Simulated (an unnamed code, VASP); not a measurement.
# Cross-check of CSeO between VASP and the unnamed code, part 3 of 3

One calculation is typed for both programs; each brings its own data sets. How far apart do they land? The cell is generated by rule, not measured, and may not be a known phase. The cell is taken from a series of runs on this material, whose earlier steps may have relaxed, scaled, displaced or heated it; both programs get it as it stands.

VASP 6.6.1 and the unnamed code.

So far: The starting structure; the unnamed code: zone-centre phonons, PBEsol; VASP: zone-centre phonons, PBEsol.

## 3. VASP: zone-centre phonons, PBEsol (continued)

Level of this step: PBEsol; plane waves and PAW (C, Se, O); invented cell (VASP).

Numbers of over 12 decimals in the logs are rounded to 6 here.

OUTCAR, selected parts (step 3):

```text
ion  position               nearest neighbor table
   1  0.807  0.807  0.807-   3 1.16   2 1.71
   2  0.524  0.524  0.524-   1 1.71
   3  0.999  0.999  0.999-   1 1.16

  LATTYP: Found a trigonal (rhomboedric) cell.
 ALAT       =     4.3913769547
 COS(alpha) =    -0.1842428048

 Subroutine GETGRP returns: Found  6 space group operations
 (whereof  6 operations were pure point group operations)

The static configuration has the point symmetry C_3v.

 Found     32 irreducible k-points:

   k-points           NKPTS =     32   k-points in BZ     NKDIM =     32   number of bands    NBANDS=     14

   dimension x,y,z NGX =    36 NGY =   36 NGZ =   36
   dimension x,y,z NGXF=    72 NGYF=   72 NGZF=   72

   ENCUT  =  600.0 eV  44.10 Ry    6.64 a.u.   8.77  8.77  8.77*2*pi/ulx,y,z

   NELECT =      16.0000    total number of electrons

 k-points in reciprocal lattice and weights: Automatic mesh
   0.00000000  0.00000000  0.00000000       0.005
   0.16666667  0.00000000 -0.00000000       0.028
   0.33333333 -0.00000000 -0.00000000       0.028
   0.50000000  0.00000000 -0.00000000       0.014
   0.16666667  0.16666667 -0.00000000       0.028
   0.33333333  0.16666667 -0.00000000       0.056
   0.50000000  0.16666667 -0.00000000       0.056
  -0.33333333  0.16666667  0.00000000       0.056
  -0.16666667  0.16666667  0.00000000       0.028
[...]
-0.33333333  0.50000000  0.33333333       0.028
   0.50000000  0.50000000  0.50000000       0.005

 average (electrostatic) potential at core
       1 -58.1894       2 -58.7840       3 -78.1594

  Total       -0.0840097     -0.0840097      0.9039886      0.0000000      0.0000000      0.0000000
  in kB       -1.6889066     -1.6889066     18.1735183      0.0000000      0.0000000      0.0000000
  external PRESSURE =       4.9319017 kB  Pullay stress =       0.0000000 kB

  energy-cutoff  :      600.00
  volume of cell :       79.70
      direct lattice vectors                 reciprocal lattice vectors
     3.379139321  1.950946996  2.014798954     0.147966672  0.085428598  0.165442479
    -3.379139321  1.950946996  2.014798954    -0.147966672  0.085428598  0.165442479
     0.000000000 -3.901893993  2.014798954     0.000000000 -0.170857196  0.165442479

 POSITION                                       TOTAL-FORCE (eV/Angst)
 -----------------------------------------------------------------------------------
      0.00000      0.00000      4.87661         0.000000      0.000000     -0.749577
      0.00000      0.00000      3.16709         0.000000     -0.000000     -0.049715
      0.00000      0.00000      6.04095         0.000000     -0.000000      0.799292
 -----------------------------------------------------------------------------------
    total drift:                                0.000000     -0.000000      0.000663

 MACROSCOPIC STATIC DIELECTRIC TENSOR (including local field effects in DFT)
 ------------------------------------------------------
           2.109224     0.000000     0.000000
           0.000000     2.109224     0.000000
           0.000000     0.000000     3.197529
 ------------------------------------------------------

 PIEZOELECTRIC TENSOR (including local field effects)  for field in x, y, z        (C/m^2)
          XX          YY          ZZ          XY          YZ          ZX
  --------------------------------------------------------------------------------
  x     0.00000     0.00000     0.00000     0.00239     0.00000    -0.00981
  y     0.00239    -0.00239    -0.00000     0.00000    -0.00981     0.00000
  z    -0.14682    -0.14682    -0.28651     0.00000    -0.00000     0.00000

 BORN EFFECTIVE CHARGES (including local field effects) (in |e|, cummulative output)
 ---------------------------------------------------------------------------------
 ion    1
    1     0.01823     0.00000     0.00000
    2     0.00000     0.01823     0.00000
    3     0.00000     0.00000     3.35498
 ion    2
    1     0.11288     0.00000     0.00000
    2     0.00000     0.11288     0.00000
    3     0.00000     0.00000    -0.68593
 ion    3
    1    -0.13111     0.00000     0.00000
    2     0.00000    -0.13111     0.00000
    3     0.00000     0.00000    -2.66905

 Eigenvectors and eigenvalues of the dynamical matrix
 ----------------------------------------------------

   1 f  =   61.299366 THz   385.155276 2PiTHz 2044.726759 cm-1   253.513694 meV
             X         Y         Z           dx          dy          dz
      0.000000  0.000000  4.876611    -0.000000   -0.000000    0.803255
      0.000000  0.000000  3.167089     0.000000    0.000000   -0.046012
      0.000000  0.000000  6.040953     0.000000    0.000000   -0.593856

   2 f  =   19.864631 THz   124.813159 2PiTHz  662.612773 cm-1    82.153476 meV
             X         Y         Z           dx          dy          dz
      0.000000  0.000000  4.876611     0.000000    0.000000   -0.492481
      0.000000  0.000000  3.167089    -0.000000   -0.000000    0.509488
      0.000000  0.000000  6.040953    -0.000000   -0.000000   -0.705609

   3 f  =   12.680062 THz    79.671178 2PiTHz  422.961334 cm-1    52.440498 meV
             X         Y         Z           dx          dy          dz
      0.000000  0.000000  4.876611    -0.896928   -0.000000    0.000000
      0.000000  0.000000  3.167089     0.165831    0.000000   -0.000000
      0.000000  0.000000  6.040953     0.409903    0.000000   -0.000000

   4 f  =   12.680062 THz    79.671178 2PiTHz  422.961334 cm-1    52.440498 meV
             X         Y         Z           dx          dy          dz
      0.000000  0.000000  4.876611     0.000000   -0.896928    0.000000
      0.000000  0.000000  3.167089    -0.000000    0.165831   -0.000000
      0.000000  0.000000  6.040953    -0.000000    0.409903   -0.000000

   5 f  =    0.974979 THz     6.125973 2PiTHz   32.521794 cm-1     4.032187 meV
             X         Y         Z           dx          dy          dz
      0.000000  0.000000  4.876611    -0.308784   -0.000025    0.000000
      0.000000  0.000000  3.167089     0.428635    0.000034    0.000000
      0.000000  0.000000  6.040953    -0.849073   -0.000068    0.000000

   6 f  =    0.974979 THz     6.125973 2PiTHz   32.521794 cm-1     4.032187 meV
             X         Y         Z           dx          dy          dz
      0.000000  0.000000  4.876611     0.000025   -0.308784   -0.000000
      0.000000  0.000000  3.167089    -0.000034    0.428635   -0.000000
      0.000000  0.000000  6.040953     0.000068   -0.849073   -0.000000

   7 f/i=    0.004607 THz     0.028948 2PiTHz    0.153680 cm-1     0.019054 meV
             X         Y         Z           dx          dy          dz
      0.000000  0.000000  4.876611    -0.000000    0.000000    0.335029
      0.000000  0.000000  3.167089    -0.000000    0.000000    0.859247
      0.000000  0.000000  6.040953    -0.000000    0.000000    0.386588

   8 f/i=    0.062386 THz     0.391982 2PiTHz    2.080969 cm-1     0.258007 meV
             X         Y         Z           dx          dy          dz
      0.000000  0.000000  4.876611     0.018255    0.315974   -0.000000
      0.000000  0.000000  3.167089     0.051226    0.886650   -0.000000
      0.000000  0.000000  6.040953     0.019221    0.332694   -0.000000

   9 f/i=    0.062386 THz     0.391982 2PiTHz    2.080969 cm-1     0.258007 meV
             X         Y         Z           dx          dy          dz
      0.000000  0.000000  4.876611    -0.315974    0.018255   -0.000000
      0.000000  0.000000  3.167089    -0.886650    0.051226   -0.000000
      0.000000  0.000000  6.040953    -0.332694    0.019221   -0.000000

 MACROSCOPIC STATIC DIELECTRIC TENSOR IONIC CONTRIBUTION
 ------------------------------------------------------
           0.650784    -0.000000    -0.000000
          -0.000000     0.650784     0.000000
          -0.000000     0.000000     0.207596
 ------------------------------------------------------

 ELASTIC MODULI CONTR FROM IONIC RELAXATION (kBar)
 Direction    XX          YY          ZZ          XY          YZ          ZX
 --------------------------------------------------------------------------------
 XX          -1.2939      1.2798      1.1769      0.0000     -7.3360      0.0000
 YY           1.2798     -1.2939      1.1769      0.0000      7.3360      0.0000
 ZZ           1.1769      1.1769  -5189.3911      0.0000      0.0000      0.0000
 XY           0.0000      0.0000      0.0000     -1.2869      0.0000     -6.3373
 YZ          -7.3360      7.3360      0.0000      0.0000    -42.7971      0.0000
 ZX           0.0000      0.0000      0.0000     -6.3373      0.0000    -32.2829
 --------------------------------------------------------------------------------

 PIEZOELECTRIC TENSOR IONIC CONTR  for field in x, y, z        (C/m^2)
          XX          YY          ZZ          XY          YZ          ZX
  --------------------------------------------------------------------------------
  x     0.00000     0.00000     0.00000    -0.02719     0.00000    -0.13250
  y    -0.02719     0.02719     0.00000     0.00000    -0.15367     0.00000
  z    -0.00111    -0.00111     0.38992     0.00000    -0.00000     0.00000
```

## 4. Side by side

Known differences besides the potentials themselves: fixed occupations in the unnamed code, narrow Gaussian smearing in VASP; VASP's run holds the zone centre alone; the data sets hold 26 valence electrons in the unnamed code (on norm-conserving files, of PseudoDojo where its log says so) and 16 in VASP; the cutoff is 1170.09 eV in the unnamed code and 600 eV in VASP. Total energies have different zeros and are not compared.

Compared:

| quantity | unnamed code | VASP | difference |
| --- | --- | --- | --- |
| ε∞ xx | 2.11 | 2.11 | -0.12 % |
| ε∞ yy | 2.11 | 2.11 | -0.12 % |
| ε∞ zz | 3.20 | 3.20 | +0.05 % |
| Born charge of C1 (mean of the diagonal) (e) | 1.13 | 1.13 | 0.00 |
| Born charge of Se2 (mean of the diagonal) (e) | -0.15 | -0.15 | 0.00 |
| Born charge of O3 (mean of the diagonal) (e) | -0.98 | -0.98 | 0.00 |
| optical mode 1 to 2 (cm⁻¹) | 58.3 | 32.5 | +25.8 |
| optical mode 3 to 4 (cm⁻¹) | 450.5 | 423.0 | +6.51 % |
| optical mode 5 (cm⁻¹) | 656.8 | 662.6 | -0.88 % |
| optical mode 6 (cm⁻¹) | 1988.1 | 2044.7 | -2.77 % |

Modes are paired by rising frequency, not by their patterns, so a pair may set unlike modes beside each other; they are those without the splitting of longitudinal modes.

## 5. What came out

| Property | Result |
| --- | --- |
| r.m.s. difference of the optical zone-centre modes, each program's sorted by frequency (zone-centre phonons, PBEsol) | 32 cm⁻¹ |
| difference in optical mode 3 to 4 (zone-centre phonons, PBEsol) | +6.5 % |

What this shows: The r.m.s. difference of the optical zone-centre modes, each program's sorted by frequency is 32 cm⁻¹ (zone-centre phonons, PBEsol). The data sets hold unlike numbers of valence electrons (26 in the unnamed code and 16 in VASP), so part of the differences may come from the potentials. Among the rows given in per cent, the largest difference of the zone-centre phonons, PBEsol pair is in optical mode 3 to 4, +6.5 %. What causes the difference of the zone-centre phonons, PBEsol pair stays open here. Such differences can come from data sets, numerical settings and the points named under the comparisons, not from the functional's error against experiment.

What the underlying runs cost (PBEsol, CSeO, 3 atoms, k-mesh 6×6×6), on shared hosts:

| program | run | cutoff | q-mesh | hardware | wall time |
| --- | --- | --- | --- | --- | --- |
| VASP | DFPT phonons and dielectric response | 600 eV | – | 2 MPI ranks of Intel Xeon Platinum 8375C at 2.90GHz (Ice Lake) | not given |
| unnamed code | DFPT phonons | 1170.1 eV | 2×2×2 | 4 threads of Arm Neoverse V2 | 3.9 min |

[Lines on the potential files, build, host, timing and source positions are cut from VASP's logs without a mark.]

[Logs are printed without paths, hosts, clocks, repeated set-up lines and the standing remarks that a program may print on its own settings, such as how far it seeks lower states.]

[Hosts, paths, dates, database ids (printed as entryN), source tags and the programs' standing remarks are cut or masked in the printed files.]

[VASP runs that did not converge can be left out without a line of their own.]
